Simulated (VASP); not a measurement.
Consider the following.

```xyz
2
Lattice="4.2644 0.0000 0.0000 0.0000 4.2644 0.0000 0.0000 0.0000 4.2644" Properties=species:S:1:pos:R:3 pbc="T T T"
Ba     0.0000     0.0000     0.0000
Te     2.1322     2.1322     2.1322
```

The numbers are results of PBE GGA, VASP's PBE PAW potentials (set 64) (plane waves; VASP), not measurements. Settings: 400 eV cut-off, Gaussian smearing of 0.050 eV, potentials Ba_sv Te.

Unless said otherwise, spin-orbit coupling is left out, though it shifts the bands of the heavy elements here.

Give the energies of bands 6 to 11 at the high-symmetry points, in eV from the valence-band maximum.

| band | Γ | X | M | R |
|---|---|---|---|---|
| 6 | -0.38 | -3.38 | -2.04 | -2.89 |
| 7 | -0.38 | -0.87 | -2.04 | -2.89 |
| 8 | -0.38 | -0.87 | 0.00 | -2.89 |
| 9 | 0.79 | 1.58 | 0.99 | 4.73 |
| 10 | 0.79 | 4.84 | 2.51 | 4.73 |
| 11 | 2.35 | 4.91 | 2.91 | 4.73 |

The gap is indirect, 0.79 eV, from the valence maximum at M to the conduction minimum at Γ.

The structure was generated: BaTe was put into the CsCl type type (Pm-3m), which need not be its known phase. It was relaxed first, which changed the volume by -20 %.
